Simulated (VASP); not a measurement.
Computed with PBE GGA, VASP's PBE PAW potentials (set 64) (plane waves; VASP).

The input files of a VASP run:

### INCAR
```
SYSTEM  =  BeO
PREC  =  Accurate; ENCUT  =  600; LREAL  =  .FALSE.
LASPH  =  .TRUE.
EDIFF  =  1E-7; NELM  =  100; ALGO  =  Normal
ISMEAR  =  0; SIGMA  =  0.05
GGA  =  PE
ISIF  =  2
LWAVE  =  .FALSE.; LCHARG  =  .FALSE.
```

### KPOINTS
```
Automatic mesh
0
Gamma
8 8 6
0 0 0
```

**POSCAR**
```
BeO
1
    1.3568908914    -2.3502043804     0.0000000000
    1.3568908914     2.3502043804     0.0000000000
    0.0000000000     0.0000000000     4.4051592171
Be O
2 2
Direct
  0.6666670000   0.3333330000   0.5000376323
  0.3333330000   0.6666670000   0.0000376323
  0.6666670000   0.3333330000   0.8779623677
  0.3333330000   0.6666670000   0.3779623677
```

POTCAR, in this order: Be O (PBE.64 set). Program: vasp_std.

Q: What will the output report for the number of irreducible k-points (NKPTS), number of bands (NBANDS), largest plane-wave count, number of space-group operations, FFT grid (NGX, NGY, NGZ)?

A: 
The number of irreducible k-points (NKPTS) is 40. The number of bands (NBANDS) is 12. The largest plane-wave count is 966 and the number of space-group operations is 12. The FFT grid (NGX, NGY, NGZ) is 24 × 24 × 36.

The compound is BeO in the wurtzite structure. It was relaxed first.
